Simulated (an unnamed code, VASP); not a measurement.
# Cross-check of NiS2 (2H NiS2 monolayer) between VASP and the unnamed code

One calculation is typed for both programs; each brings its own data sets. How far apart do they land? The structure shown is the end of the unnamed-code relaxation below.

Method: plane waves, with VASP 6.6.1 beside it; PBE, in the unnamed code.

### 1. Starting point

The cell holds 3 atoms: 1 Ni and 2 S. Its edges and angles: a = 3.534 Å, b = 3.534 Å, c = 15.970 Å, α = 90.0°, β = 90.0°, γ = 120.0°. As first built, before any earlier steps moved the atoms or strained the cell (in the runner's words): own sheet built from covalent radii; start for a relaxation. Vacuum lies along c.

Coordinates:

```cif
data_structure
_symmetry_space_group_name_H-M 'P 1'
_symmetry_Int_Tables_number 1
_cell_length_a 3.5338
_cell_length_b 3.5338
_cell_length_c 15.9700
_cell_angle_alpha 90.000
_cell_angle_beta 90.000
_cell_angle_gamma 120.000
_cell_volume 172.71
loop_
_atom_site_label
_atom_site_type_symbol
_atom_site_fract_x
_atom_site_fract_y
_atom_site_fract_z
_atom_site_occupancy
Ni1 Ni 0.00000 0.00000 0.50000 1
S2 S 0.33333 0.66667 0.56657 1
S3 S 0.33333 0.66667 0.43343 1
```

### 2. The unnamed code: relaxation, PBE

The unnamed code runs on its PAW soft_1 files.

This run makes the geometry at which the two programs are then compared.

Input file input.yaml:

```yaml
crystal:
  lattice:
    - [3.5338084949, 0.0, 0.0]
    - [-1.7669042475, 3.0603679287, 0.0]
    - [0.0, 0.0, 15.97]
  atoms:
    - { symbol: Ni, position: [0.0, 0.0, 0.5] }
    - { symbol: S, position: [0.3333333333, 0.6666666667, 0.5665674342] }
    - { symbol: S, position: [0.3333333333, 0.6666666667, 0.4334325658] }
kpoints:
  mp_grid: { grid: [8, 8, 1] }
scf:
  occupations: { method: fermi_dirac, width: 0.05 }
  max_iter: 100
  lower_state_search: "off"
hamiltonian:
  xc: pbe
  pseudopotentials: { kind: paw, paw: { folder: soft_1 } }
relax:
  adjacent_minimum: "off"
  f_tol: 0.01
  max_steps: 60
  cell: { fix: [c, alpha, beta] }
```

The run is started by

```bash
$ dft run input.yaml --threads 4 --pin off --max-ram 10240MiB --backend cpu --events-out ev --progress --plain --runs-dir out
```

Numbers of over 12 decimals in the logs are rounded to 6 here.

What it wrote:

```text
Engine: dft, aarch64-unknown-linux-gnu
Pseudopotentials: kind: paw
Pseudopotential: Ni, paw, valence charge 18, recommended cutoff 420 eV (normal), soft_1/Ni.paw
Pseudopotential: S, paw, valence charge 6, recommended cutoff 420 eV (normal), soft_1/S.paw
Functional definition: PBE
  parameter kappa = 0.804
  parameter beta = 0.066725
  exchange = pbe_x(kappa = kappa, mu = beta*pi^2/3)
  correlation = pbe_c(beta = beta)
Crystal: 3 atoms, lattice volume = 172.712 Å³
Basis set: ecut = 420 eV, 3311 PW (Γ), exchange–correlation on 48×48×216 points (8 copies of the dense FFT grid, shifted against one another)
Bands: 19, of which v1, the nominal top of the filled ones, is band 15 counted from 1 (14 counted from 0)
Symmetry: 12 space group operations
Space group: P-6m2 (ITA 187), of the structure as read, at distance tolerance 5.6e-5 Å
k-points: 10 of 64 (time reversal used)
Non-local potential: Ni, projectors of the file, l = 0: 3, l = 1: 2, l = 2: 3, l = 3: 1
Non-local potential: S, projectors of the file, l = 0: 2, l = 1: 2, l = 2: 1
PAW form: soft (Blöchl's): semilocal exchange-correlation on the pseudo side does not see the compensation charge
PAW one-centre angular grid: Ni, 590 points (default); XC on 64 Gauss nodes
PAW one-centre angular grid: S, 110 points (default); XC on 64 Gauss nodes
Initial density: superposition of atomic densities (neutral atoms: chi_scale 0, normalization atom)
Initial wavefunctions: pseudopotential atomic-orbital guess
Functional: x = pbe(κ = 0.804, μ = 0.219515), c = pbe(β = 0.066725)
SCF iter   1: F=—  HF=-7645.632341 eV  |F-HF|=—  |Δ(HF+E_count)|=         —  Δρ=8.23e-2  dr2=1.14e1  ethr=3.10e-3  ⟨swp⟩=10.4  Hψ=1347  notcnv=0
preconditioner: auto → LDOS  [metal: Δε(μ)=0.058 eV  Ē_g=9.183 eV  σ=0.050 eV  W_gap=0.28  n_scr=10 (ndim 8)  ℏωp=13.3 eV  f_vac=0.649  D(μ)=2.02/eV (n_scr^D=6)  β→1.0]
SCF iter   2: F=—  HF=-7643.819317 eV  |F-HF|=—  |Δ(HF+E_count)|=    1.81e0  Δρ=2.42e-2  dr2=3.42e-1  ethr=3.10e-3  ⟨swp⟩=3.9  Hψ=513  notcnv=0
SCF iter   3: F=—  HF=-7644.109803 eV  |F-HF|=—  |Δ(HF+E_count)|=   2.90e-1  Δρ=2.52e-2  dr2=8.17e-1  ethr=1.14e-3  ⟨swp⟩=3.1  Hψ=485  notcnv=0
SCF iter   4: F=—  HF=-7644.031730 eV  |F-HF|=—  |Δ(HF+E_count)|=   7.81e-2  Δρ=2.58e-3  dr2=6.34e-3  ethr=1.14e-3  ⟨swp⟩=2.1  Hψ=314  notcnv=0
SCF iter   5: F=—  HF=-7644.034531 eV  |F-HF|=—  |Δ(HF+E_count)|=   2.80e-3  Δρ=9.37e-4  dr2=1.70e-3  ethr=2.11e-5  ⟨swp⟩=3.4  Hψ=515  notcnv=0
SCF iter   6: F=—  HF=-7644.034695 eV  |F-HF|=—  |Δ(HF+E_count)|=   1.64e-4  Δρ=2.40e-4  dr2=9.53e-5  ethr=5.66e-6  ⟨swp⟩=2.1  Hψ=309  notcnv=0
SCF iter   7: F=—  HF=-7644.034777 eV  |F-HF|=—  |Δ(HF+E_count)|=   8.11e-5  Δρ=6.93e-5  dr2=1.33e-5  ethr=3.18e-7  ⟨swp⟩=2.4  Hψ=327  notcnv=0
SCF iter   8: F=—  HF=-7644.034797 eV  |F-HF|=—  |Δ(HF+E_count)|=   2.04e-5  Δρ=1.71e-5  dr2=5.26e-7  ethr=4.42e-8  ⟨swp⟩=2.4  Hψ=316  notcnv=0
SCF iter   9: F=-7644.034799 eV  HF=-7644.034799 eV  |F-HF|=4.20e-8  |Δ(HF+E_count)|=   2.19e-6  Δρ=3.91e-6  dr2=2.05e-8  ethr=3.33e-10  ⟨swp⟩=6.0  Hψ=854  notcnv=0
SCF 1 converged in 9 iterations: F = -7644.034799 eV  dr2 = 2.05e-8
  greatest PAW one-centre occupation: 1.001 electrons in one spin orbital (limit 2), on the Ni atom at site 0 (counted from 0), in its partial waves of l = 1
relax step   1: F+E_penalty+E_count = -7644.03479926 eV  Δ(F+E_penalty+E_count) = +0.000e0 eV  max|allowed force component| = 4.759e-3 eV/Å  Δτ_max = 0.0000 Å  P = -0.008 GPa  Ω = 172.712 Å³  fix = [c, alpha, beta]  reactions: c -0.010 GPa  (9 SCF iters, dr2 threshold 1.00e-7 eV, accepted)
Initial density: handed on by an earlier stage of this run
Initial wavefunctions: pseudopotential atomic-orbital guess (no wavefunctions were taken with the density)
iter 1 solved again at ethr=4.83e-6 eV; its pass at ethr=3.10e-3 eV (dr2=1.45e-3 eV) is discarded
SCF iter   1: F=—  HF=-7644.034792 eV  |F-HF|=—  |Δ(HF+E_count)|=         —  Δρ=4.98e-6  dr2=2.61e-8  ethr=4.83e-6  ⟨swp⟩=3.1  Hψ=1799  notcnv=0
eigensolver tolerance schedule: the retry pair's looser diagonalisation over-reported the residual by 55433.49 of it (diagonalisation noise at an unbounded share of the residual, at the tolerance the schedule requests for it); recorded, not acted on — ethr = c·dr2/N_el stays at c = 1.0e-1
preconditioner: auto → LDOS  [metal: Δε(μ)=0.096 eV  Ē_g=8.295 eV  σ=0.050 eV  W_gap=0.42  n_scr=10 (ndim 8)  ℏωp=13.3 eV  f_vac=0.665  D(μ)=1.29/eV (n_scr^D=4)  β→1.0]
SCF iter   2: F=—  HF=-7644.034799 eV  |F-HF|=—  |Δ(HF+E_count)|=   6.96e-6  Δρ=7.26e-6  dr2=4.79e-8  ethr=8.71e-11  ⟨swp⟩=4.8  Hψ=615  notcnv=0
SCF iter   3: F=—  HF=-7644.034799 eV  |F-HF|=—  |Δ(HF+E_count)|=   1.53e-8  Δρ=2.53e-6  dr2=7.35e-9  ethr=8.71e-11  ⟨swp⟩=2.4  Hψ=330  notcnv=0
SCF iter   4: F=—  HF=-7644.034799 eV  |F-HF|=—  |Δ(HF+E_count)|=  3.68e-10  Δρ=8.55e-7  dr2=9.08e-10  ethr=2.45e-11  ⟨swp⟩=1.1  Hψ=199  notcnv=0
SCF iter   5: F=—  HF=-7644.034799 eV  |F-HF|=—  |Δ(HF+E_count)|=   3.17e-9  Δρ=2.46e-7  dr2=1.19e-10  ethr=3.03e-12  ⟨swp⟩=2.3  Hψ=302  notcnv=0
SCF iter   6: F=-7644.034799 eV  HF=-7644.034799 eV  |F-HF|=1.84e-10  |Δ(HF+E_count)|=  1.98e-10  Δρ=8.12e-8  dr2=7.67e-12  ethr=1.00e-12  ⟨swp⟩=6.4  Hψ=1180  notcnv=0
SCF 2 converged in 6 iterations: F = -7644.034799 eV  dr2 = 7.67e-12
relax step   2: F+E_penalty+E_count = -7644.03479928 eV  Δ(F+E_penalty+E_count) = -1.509e-8 eV  max|allowed force component| = 4.716e-3 eV/Å  Δτ_max = 0.0000 Å  P = -0.008 GPa  Ω = 172.712 Å³  fix = [c, alpha, beta]  reactions: c -0.010 GPa  stress off target by 7.25e-3 GPa on what of the cell is left free  SCF on the basis re-selected at this cell (its energy is not comparable with the rows above)  (6 SCF iters)
basis re-selected at this cell: Δ(F+E_penalty+E_count) = -1.509e-8 eV, ΔP = -0.000 GPa vs the last step (what re-selecting the basis moved, of the pressure what is left beyond the Pulay correction that the steps carried, after the strain that the cell walked since its last selection, with what the two solves' SCF thresholds leave and, on support functions, any second-order correction that the steps lacked; it is no m [...]
SCF converged after 6 iterations
Free energy (F): -7644.034799 eV
Harris-Foulkes:  -7644.034799 eV  (|F-HF|=1.84e-10)
Internal energy: -7644.023318 eV  (E = F + TS)
E sigma→0 (E₀):  -7644.029059 eV
Entropy (-TS):   -0.011481 eV (-3.827 meV/atom)
Fermi energy:    0.153137 eV
--- Per-component energies (eV) ---
  E_band       = -711.885206
  E_kinetic    = 550.660888
  E_local      = -17751.924925  (includes V_loc(G=0)·N_el)
  E_nonlocal   = -47.209089
  E_hartree    = 8733.509599
  E_xc         = -289.222256
  E_vxc        = -309.139395  (∫ρ·V_xc dr)
  E_paw        = -2875.499575  (= ΣΔE_a)
  E_vpaw       = -621.292782  (= ΣTr[D̂ρ^β])
  E_aug_tail   = 0.000883  (compensation charges beyond the density's cutoff)
  E_ewald      = 4035.661157
  E_smearing   = -0.011481  (= −TS)
  E_closure    = 0.000000  (closes the sum)
  Σ components = -7644.034799   (vs F -7644.034799, Δ=0.00e0)
--- Forces (eV/Å), atoms counted from 1 ---
  atom   1  Ni    -0.00000000    -0.00000000     0.00000000
  atom   2  S      0.00000000     0.00000000    -0.00471616
  atom   3  S      0.00000000     0.00000000     0.00471616
  max |Σ_I F_I| component: 1.85e-17 eV/Å
--- Stress (GPa, compression-positive) ---
       -0.007251      -0.000000      -0.000000
       -0.000000      -0.007251      -0.000000
       -0.000000      -0.000000      -0.009714
  P = ⅓ Tr σ = -0.0081 GPa (-0.081 kbar)
--- Relaxed structure (1 steps of the walk, 1 accepted, 1 SCFs on fresh bases) ---
  F+E_penalty+E_count = -7644.03479928 eV   max|allowed force component| = 4.716e-3 eV/Å   (the final SCF, on the basis selected at the relaxed cell)
  cell:  # Å, volume = 172.7116 Å³
    - [3.533808, 2.8867552238554538e-11, 0.0]
    - [-1.766904, 3.060368, 0.0]
    - [0.0, 0.0, 15.97]
  atoms:
    - { symbol: Ni, position: [0, -2.878355989888597e-17, 0.5] }
    - { symbol: S, position: [0.333333, 0.666667, 0.566567] }
    - { symbol: S, position: [0.333333, 0.666667, 0.4334325658] }
```

It took 1.7 s on 4 threads of Arm Neoverse V2, shared host; peak memory 0.39 GiB.

In the SCF lines HF is the Harris–Foulkes energy and dr2 the Hartree energy of the density residual, in eV; the loop may stop once dr2 is under the threshold and the program's other checks hold. Hψ counts applications of the Hamiltonian.

### 3. VASP: single point, PBE

The same cell, functional, mesh and smearing now go to VASP, with its own data sets.

Lines of VASP's logs that name or quote its potential files are left out.

Input file INCAR:

```
SYSTEM = NiS2
PREC = Accurate
ENCUT = 600
EDIFF = 1E-06
NELM = 120
ISMEAR = -1
SIGMA = 0.05
LREAL = .FALSE.
ALGO = Normal
GGA = PE
NBANDS = 17
LASPH = .TRUE.
LORBIT = 11
LWAVE = .FALSE.
LCHARG = .FALSE.
ISIF = 2
GGA_COMPAT = .FALSE.
```

Input file POSCAR:

```
NiS2
1.0
    3.5338084949      0.0000000000      0.0000000000
   -1.7669042475      3.0603679287      0.0000000000
    0.0000000000      0.0000000000     15.9700000000
Ni S
1 2
Direct
    0.0000000000      0.0000000000      0.5000000000
    0.3333333333      0.6666666667      0.5665674342
    0.3333333333      0.6666666667      0.4334325658
```

Input file KPOINTS:

```
Automatic mesh
0
Gamma
8 8 1
0 0 0
```

Potentials, in the order of the species: Ni and S (PBE family, release 64).

The run is started by

```bash
$ mpirun -np 1 vasp_std
```

What it wrote:

```text
[banner, memory and clock lines left out]
running    1 mpi-ranks, on    1 nodes
 distrk:  each k-point on    1 cores,    1 groups
 distr:  one band on    1 cores,    1 groups

 POSCAR found type information on POSCAR NiS
 POSCAR found :  2 types and       3 ions
 LDA part: xc-table for (Slater+PW92), standard interpolation
 POSCAR, INCAR and KPOINTS ok, starting setup
 FFT: planning ... GRIDC
 FFT: planning ... GRID_SOFT
 FFT: planning ... GRID
 WAVECAR not read
 entering main loop
       N       E                     dE             d eps       ncg     rms          rms(c)
DAV:   1     0.158156103589E+03    0.15816E+03   -0.88903E+03   340   0.114E+03
DAV:   2     0.444454617666E+01   -0.15371E+03   -0.14779E+03   443   0.236E+02
DAV:   3    -0.146433418463E+02   -0.19088E+02   -0.18797E+02   435   0.888E+01
DAV:   4    -0.151675009904E+02   -0.52416E+00   -0.52297E+00   454   0.174E+01
DAV:   5    -0.151805525380E+02   -0.13052E-01   -0.13048E-01   525   0.248E+00    0.176E+01
DAV:   6    -0.194123190502E+02   -0.42318E+01   -0.55323E+01   372   0.115E+02    0.246E+01
DAV:   7    -0.143427488503E+02    0.50696E+01   -0.73303E+00   429   0.814E+01    0.979E+00
DAV:   8    -0.146048523010E+02   -0.26210E+00   -0.97277E+00   519   0.563E+01    0.900E+00
DAV:   9    -0.139420074266E+02    0.66284E+00   -0.51898E+00   401   0.292E+01    0.129E+00
DAV:  10    -0.139430739487E+02   -0.10665E-02   -0.13667E-01   411   0.292E+00    0.948E-01
DAV:  11    -0.139345872273E+02    0.84867E-02   -0.12602E-02   503   0.159E+00    0.480E-01
DAV:  12    -0.139291398834E+02    0.54473E-02   -0.87864E-03   460   0.666E-01    0.127E-01
DAV:  13    -0.139290310888E+02    0.10879E-03   -0.54493E-04   398   0.269E-01    0.876E-02
DAV:  14    -0.139287444706E+02    0.28662E-03   -0.48128E-04   398   0.191E-01    0.625E-02
[...]
DAV:  18    -0.139289708749E+02   -0.14207E-03   -0.14993E-04   482   0.139E-01    0.287E-02
DAV:  19    -0.139290136224E+02   -0.42748E-04   -0.13408E-05   434   0.358E-02    0.213E-02
DAV:  20    -0.139290550309E+02   -0.41408E-04   -0.11181E-05   445   0.365E-02    0.689E-03
DAV:  21    -0.139291184489E+02   -0.63418E-04   -0.78587E-06   386   0.179E-02    0.375E-03
DAV:  22    -0.139291431949E+02   -0.24746E-04   -0.33782E-06   357   0.807E-03    0.112E-03
DAV:  23    -0.139291457029E+02   -0.25080E-05   -0.18710E-07   387   0.423E-03    0.783E-04
DAV:  24    -0.139291471376E+02   -0.14347E-05   -0.88406E-08   320   0.235E-03    0.218E-04
DAV:  25    -0.139291478779E+02   -0.74024E-06   -0.57935E-08   328   0.908E-04
   1 F= -.13929148E+02 E0= -.13923262E+02  d E =-.117718E-01
```

Parts of OUTCAR (step 3):

```text
ion  position               nearest neighbor table
   1  0.000  0.000  0.500-   2 2.30   3 2.30   2 2.30   3 2.30   2 2.30   3 2.30
   2  0.333  0.667  0.567-   3 2.13   1 2.30   1 2.30   1 2.30
   3  0.333  0.667  0.433-   2 2.13   1 2.30   1 2.30   1 2.30

  LATTYP: Found a hexagonal cell.
 ALAT       =     3.5338084949
 C/A-ratio  =     4.5192035797

 Subroutine GETGRP returns: Found 12 space group operations
 (whereof 12 operations were pure point group operations)

The static configuration has the point symmetry D_3h.

 Found     10 irreducible k-points:

   k-points           NKPTS =     10   k-points in BZ     NKDIM =     10   number of bands    NBANDS=     17

   dimension x,y,z NGX =    28 NGY =   28 NGZ =  128
   dimension x,y,z NGXF=    56 NGYF=   56 NGZF=  256

   ENCUT  =  600.0 eV  44.10 Ry    6.64 a.u.   7.06  7.06 31.90*2*pi/ulx,y,z

   NELECT =      22.0000    total number of electrons

 k-points in reciprocal lattice and weights: Automatic mesh
   0.00000000  0.00000000  0.00000000       0.016
   0.12500000 -0.00000000  0.00000000       0.094
   0.25000000 -0.00000000  0.00000000       0.094
   0.37500000  0.00000000  0.00000000       0.094
   0.50000000 -0.00000000  0.00000000       0.047
   0.12500000  0.12500000  0.00000000       0.094
   0.25000000  0.12500000  0.00000000       0.188
   0.37500000  0.12500000  0.00000000       0.188
   0.25000000  0.25000000  0.00000000       0.094
   0.37500000  0.25000000  0.00000000       0.094

 average (electrostatic) potential at core
       1 -92.6200       2 -94.0687       3 -94.0687

 E-fermi :  -0.6736

 k-point     1 :       0.0000    0.0000    0.0000
  band No.  band energies     occupation
    ...
      6      -4.0553      2.00000
      7      -4.0553      2.00000
      8      -2.4619      2.00000
      9      -0.6841      1.10467
     10      -0.6841      1.10466
     11      -0.5419      0.13405
     12      -0.5419      0.13405
     13      -0.4544      0.02466
     14       1.4745      0.00000
     15       2.6457      0.00000
    ...

 k-point     2 :       0.1250   -0.0000    0.0000
  band No.  band energies     occupation
    ...
      7      -4.1718      2.00000
      8      -2.5532      2.00000
      9      -1.2352      1.99997
     10      -1.0919      1.99954
     11      -0.9750      1.99519
     12      -0.4568      0.02587
     13      -0.1965      0.00014
     14       2.3054      0.00000
     15       2.8713      0.00000
     16       3.5975      0.00000
    ...

 k-point     3 :       0.2500   -0.0000    0.0000
  band No.  band energies     occupation
    ...
      7      -4.4257      2.00000
      8      -2.8320      2.00000
      9      -1.9254      2.00000
     10      -1.8999      2.00000
     11      -1.5666      2.00000
     12      -0.2816      0.00079
     13       0.3238      0.00000
     14       3.0794      0.00000
     15       3.4679      0.00000
     16       4.2718      0.00000
    ...

  Total       -0.0018022     -0.0018022     -0.3118384      0.0000000      0.0000000      0.0000000
  in kB       -0.0167184     -0.0167184     -2.8928011      0.0000000      0.0000000      0.0000000
  external PRESSURE =      -0.9754126 kB  Pullay stress =       0.0000000 kB

  energy-cutoff  :      600.00
  volume of cell :      172.71
      direct lattice vectors                 reciprocal lattice vectors
     3.533808495  0.000000000  0.000000000     0.282980813  0.163379048  0.000000000
    -1.766904248  3.060367929  0.000000000     0.000000000  0.326758097  0.000000000
     0.000000000  0.000000000 15.970000000     0.000000000  0.000000000  0.062617408

 POSITION                                       TOTAL-FORCE (eV/Angst)
 -----------------------------------------------------------------------------------
      0.00000      0.00000      7.98500        -0.000000     -0.000000      0.000000
     -0.00000      2.04025      9.04808        -0.000000      0.000000     -0.140790
     -0.00000      2.04025      6.92192         0.000000     -0.000000      0.140790
 -----------------------------------------------------------------------------------
    total drift:                                0.000000     -0.000000     -0.000000

  FREE ENERGIE OF THE ION-ELECTRON SYSTEM (eV)
  ---------------------------------------------------
  free  energy   TOTEN  =       -13.9291478779 eV

  energy  without entropy=      -13.9173760741  energy(sigma->0) =      -13.92326198

 total charge
# of ion       s       p       d       tot
------------------------------------------
    1        0.405   0.539   8.454   9.399
    2        1.364   2.252   0.000   3.616
    3        1.364   2.252   0.000   3.616
--------------------------------------------------
tot          3.134   5.044   8.454  16.632

[... 3 further parts left out ...]
```

This run has no spin polarisation, so a moment on Ni, if there is one, isn't seen.

### 4. Side by side

Known differences besides the potentials themselves: the data sets hold 30 valence electrons in the unnamed code (on its PAW soft_1 files) and 22 in VASP; the cutoff is 420 eV in the unnamed code and 600 eV in VASP; the unnamed code's pressure holds a Pulay correction, VASP's none. Total energies have different zeros and are not compared.

Both answers:

```csv
quantity,unnamed code,VASP,difference
pressure (GPa),-0.01,-0.10,+0.09
```

Forces (eV/Å; atoms numbered as in POSCAR):

```csv
atom,"unnamed code x, y, z","VASP x, y, z"
Ni1,"0.000, 0.000, 0.000","0.000, 0.000, 0.000"
S2,"0.000, 0.000, -0.005","0.000, 0.000, -0.141"
S3,"0.000, 0.000, 0.005","0.000, 0.000, 0.141"
```

The forces differ by 64 meV/Å r.m.s., where the r.m.s. force is 0.002 eV/Å in the unnamed code and 0.066 eV/Å in VASP: the atoms lie near their places of rest in the unnamed code, so a percentage would say little (all taken over all components). Where the cell holds vacuum, a pressure given here is an average over it and none of the material.

### 5. Summary of results

| Quantity | Value |
| --- | --- |
| r.m.s. force difference (single point, PBE) | 64 meV/Å |

The r.m.s. force difference is 64 meV/Å (single point, PBE), beyond the 12 meV/Å picked in this series as the mark of a large difference. The data sets hold unlike numbers of valence electrons (30 in the unnamed code and 22 in VASP), so part of the differences may come from the potentials. What causes the difference of the single point, PBE pair stays open here. How closely two codes agree says nothing of how well the functional describes the real material.

[Lines on the potential files, build, host, timing and source positions are cut from VASP's logs without a mark.]

[Logs are printed without paths, hosts, clocks, repeated set-up lines and the standing remarks that a program may print on its own settings, such as how far it seeks lower states.]

[Hosts, paths, dates, database ids (printed as entryN), source tags and the programs' standing remarks are cut or masked in the printed files.]

[VASP runs that did not converge can be left out without a line of their own.]
